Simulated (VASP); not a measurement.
AgCl (rock salt) is relaxed at rising pressure, each step from the one before. Symmetry mostly holds the structure type, and other phases were not tried. The mesh follows the cell, and a change of mesh leaves a small step in the series.

Data:

```
AgCl
1.0
    0.00000     2.72249     2.72249
    2.72249     0.00000     2.72249
    2.72249     2.72249     0.00000
Ag Cl
1 1
Direct
  0.00000   0.00000   0.00000
  0.50000   0.50000   0.50000
```

All values below come from PBEsol GGA, VASP's PBE PAW potentials (set 64) (plane waves; VASP 6.6.1). Numerical set-up: 500 eV cut-off, 8×8×8 Γ-centred mesh, Gaussian smearing of 0.050 eV, potentials Ag Cl.

```json
[
 {"P (GPa)": "0", "V (Å³/atom)": "20.18", "H − H(0) (eV/atom)": "0.000", "space group": "Fm-3m", "k-mesh": "8×8×8"},
 {"P (GPa)": "5", "V (Å³/atom)": "18.76", "H − H(0) (eV/atom)": "0.607", "space group": "Fm-3m", "k-mesh": "9×9×9"},
 {"P (GPa)": "10", "V (Å³/atom)": "17.79", "H − H(0) (eV/atom)": "1.177", "space group": "Fm-3m", "k-mesh": "9×9×9"},
 {"P (GPa)": "20", "V (Å³/atom)": "16.43", "H − H(0) (eV/atom)": "2.243", "space group": "Fm-3m", "k-mesh": "9×9×9"},
 {"P (GPa)": "30", "V (Å³/atom)": "15.50", "H − H(0) (eV/atom)": "3.239", "space group": "Fm-3m", "k-mesh": "9×9×9"},
 {"P (GPa)": "45", "V (Å³/atom)": "14.49", "H − H(0) (eV/atom)": "4.640", "space group": "Fm-3m", "k-mesh": "9×9×9"}
]
```

Pressures at which the relaxation failed are left out.

The compound is AgCl in the rock salt structure.
